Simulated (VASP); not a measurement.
Calculation: LDA (Ceperley-Alder, Perdew-Zunger), VASP's LDA PAW potentials (set 64) (plane waves; VASP 6.6.1).

Input for VASP

KPOINTS:
```
Automatic mesh
0
gamma
 12 12 12
```

### POSCAR
```
PbSe
1
    0.0000000000     2.9279628057     2.9279628057
    2.9279628057     0.0000000000     2.9279628057
    2.9279628057     2.9279628057     0.0000000000
Pb Se
1 1
Direct
  0.0000000000   0.0000000000   0.0000000000
  0.5000000000   0.5000000000   0.5000000000
```

### INCAR
```
# general
SYSTEM    =  PbSe
PREC      =  Accurate
ENCUT     =  400   # plane-wave cut-off (eV)
LREAL     =  .False.
LASPH     =  .True.   # aspherical one-centre terms

# electronic loop
EDIFF     =  1E-8
NELM      =  100
ALGO      =  Normal   # blocked Davidson
LMAXMIX   =  4   # l cut-off of mixed one-centre charges

# smearing
ISMEAR    =  0
SIGMA     =  0.01

# ions
IBRION    =  8   # DFPT with symmetry
NSW       =  1

# output
LWAVE     =  .False.
LCHARG    =  .False.

# other
LEPSILON  =  .True.
```

POTCAR, in this order: Pb_d Se (LDA.64 set). Program: vasp_std.

Output

OUTCAR:
```


 HEAD OF MICROSCOPIC STATIC DIELECTRIC TENSOR (INDEPENDENT PARTICLE, excluding Hartree and local field effects)
 ------------------------------------------------------
          34.243030     0.000000     0.000000
           0.000000    34.243030    -0.000000
           0.000000     0.000000    34.243030
 ------------------------------------------------------

 MACROSCOPIC STATIC DIELECTRIC TENSOR (including local field effects in DFT)
 ------------------------------------------------------
          33.084739     0.000000     0.000000
           0.000000    33.084739     0.000000
          -0.000000     0.000000    33.084739
 ------------------------------------------------------

 PIEZOELECTRIC TENSOR (including local field effects)  for field in x, y, z        (e  Angst)
          XX          YY          ZZ          XY          YZ          ZX
  --------------------------------------------------------------------------------
  x     0.00000     0.00000     0.00000     0.00000     0.00000     0.00000
  y     0.00000     0.00000     0.00000     0.00000     0.00000     0.00000
  z     0.00000     0.00000     0.00000     0.00000     0.00000     0.00000

 PIEZOELECTRIC TENSOR (including local field effects)  for field in x, y, z        (C/m^2)
          XX          YY          ZZ          XY          YZ          ZX
  --------------------------------------------------------------------------------
  x     0.00000     0.00000     0.00000     0.00000     0.00000     0.00000
  y     0.00000     0.00000     0.00000     0.00000     0.00000     0.00000
  z     0.00000     0.00000     0.00000     0.00000     0.00000     0.00000

 BORN EFFECTIVE CHARGES (including local field effects) (in |e|, cummulative output)
 ---------------------------------------------------------------------------------
 ion    1
    1     5.44461     0.00000     0.00000
    2     0.00000     5.44461     0.00000
    3     0.00000     0.00000     5.44461
 ion    2
    1    -5.44461     0.00000     0.00000
    2     0.00000    -5.44461     0.00000
    3     0.00000     0.00000    -5.44461

   1 f  =    2.859991 THz    17.969855 2PiTHz   95.399042 cm-1    11.827968 meV

   2 f  =    2.859991 THz    17.969855 2PiTHz   95.399042 cm-1    11.827968 meV

   3 f  =    2.859991 THz    17.969855 2PiTHz   95.399042 cm-1    11.827968 meV

   4 f/i=    0.010184 THz     0.063990 2PiTHz    0.339713 cm-1     0.042119 meV

   5 f/i=    0.010184 THz     0.063990 2PiTHz    0.339713 cm-1     0.042119 meV

   6 f/i=    0.010184 THz     0.063990 2PiTHz    0.339713 cm-1     0.042119 meV

 MACROSCOPIC STATIC DIELECTRIC TENSOR IONIC CONTRIBUTION
 ------------------------------------------------------
          55.641760     0.000000     0.000000
           0.000000    55.641760     0.000000
           0.000000     0.000000    55.641760
 ------------------------------------------------------

 ELASTIC MODULI CONTR FROM IONIC RELAXATION (kBar)
 Direction    XX          YY          ZZ          XY          YZ          ZX
 --------------------------------------------------------------------------------
 XX           0.0000      0.0000      0.0000      0.0000      0.0000      0.0000
 YY           0.0000      0.0000      0.0000      0.0000      0.0000      0.0000
 ZZ           0.0000      0.0000      0.0000      0.0000      0.0000      0.0000
 XY           0.0000      0.0000      0.0000      0.0000      0.0000      0.0000
 YZ           0.0000      0.0000      0.0000      0.0000      0.0000      0.0000
 ZX           0.0000      0.0000      0.0000      0.0000      0.0000      0.0000
 --------------------------------------------------------------------------------

 PIEZOELECTRIC TENSOR IONIC CONTR  for field in x, y, z        (C/m^2)
          XX          YY          ZZ          XY          YZ          ZX
  --------------------------------------------------------------------------------
  x     0.00000     0.00000     0.00000     0.00000     0.00000     0.00000
  y     0.00000     0.00000     0.00000     0.00000     0.00000     0.00000
  z     0.00000     0.00000     0.00000     0.00000     0.00000     0.00000
```
(Selected blocks of OUTCAR.)

The dielectric response may not be converged in the k-mesh; for small gaps it tends to come out too large.

The compound is PbSe in the rock salt structure. This cell is one point of a volume scan, at 0.91 of the reference volume.
